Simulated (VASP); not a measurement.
# C₂H₂S: convergence, molecular dynamics at constant energy

C₂H₂S, molecule in box, 5 atoms in the cell. PBE, molecular dynamics; PAW potentials C, S, H (PBE set). VASP 6.6.1.

Wanted: spread of the conserved energy within 0.5 meV/atom.

Ensemble: NVE; Starting temperature (K): 300; Hydrogen mass (amu): natural.

POSCAR:
```
H2C2S
1.0
   14.0000000000      0.0000000000      0.0000000000
    0.0000000000     11.0000000000      0.0000000000
    0.0000000000      0.0000000000     10.0000000000
C S H
2 1 2
Direct
    0.4309035700      0.4394681800      0.5059700000
    0.5164392900      0.4502227300      0.5083900000
    0.6363107100      0.4525954500      0.5141200000
    0.3551892900      0.4311590900      0.5036000000
    0.6466678600      0.5726590900      0.4926800000
```

## Time step (fs)

| Time step (fs) | Spread of the conserved energy (meV/atom) |
|---|---|
| 3 | 7.66 |
| 2 | 1.30 |
| 1.5 | 0.75 |
| 1 | 0.34 |
| 0.75 | 0.20 |
| 0.5 | 0.11 |
| 0.25 (reference) | 0.04 |

Chosen: 1, the loosest value from which every tighter one stays within the tolerance.

## All choices together

| Input | Spread of the conserved energy (meV/atom) | Time (s) |
|---|---|---|
| chosen settings | 0.34 | 73 |
| reference settings throughout | 0.04 | 188 |

The tolerance is met.

## The input

INCAR:
```
SYSTEM = H2C2S
GGA = PE
PREC = Normal
ENCUT = 400
EDIFF = 1E-6
NELMIN = 4
NELM = 60
ALGO = Normal
LREAL = Auto
LASPH = .True.
ISMEAR = 0
SIGMA = 0.05
ISYM = 0
LWAVE = .False.
LCHARG = .False.
IBRION = 0
NSW = 40
POTIM = 1.0
TEBEG = 300
MDALGO = 1
ANDERSEN_PROB = 0.0
ISIF = 0
RANDOM_SEED = 527700 0 0
NCORE = 4
```

KPOINTS:
```
k-points
0
Gamma
  1 1 1
```

Commands:
```
cat potpaw_PBE.64/C/POTCAR potpaw_PBE.64/S/POTCAR potpaw_PBE.64/H/POTCAR > POTCAR
mpirun -np 4 vasp_gam > vasp.out
```

Limits: 40 fs of 5 atoms are too short for converged averages; so short a run can't show a slow drift of the energy.

The chosen input took VASP 6.6.1 73 s on 4 cores (Intel Xeon 6975P-C (Granite Rapids)), a shared host.

## An input that fails: time step far too long

It runs to its end, but against the unchanged starting input it is off by 4.45e5 meV/atom in the spread of the conserved energy.

Changes against the starting input:
```
- NSW = 80
- POTIM = 0.5
+ NSW = 20
+ POTIM = 5
```
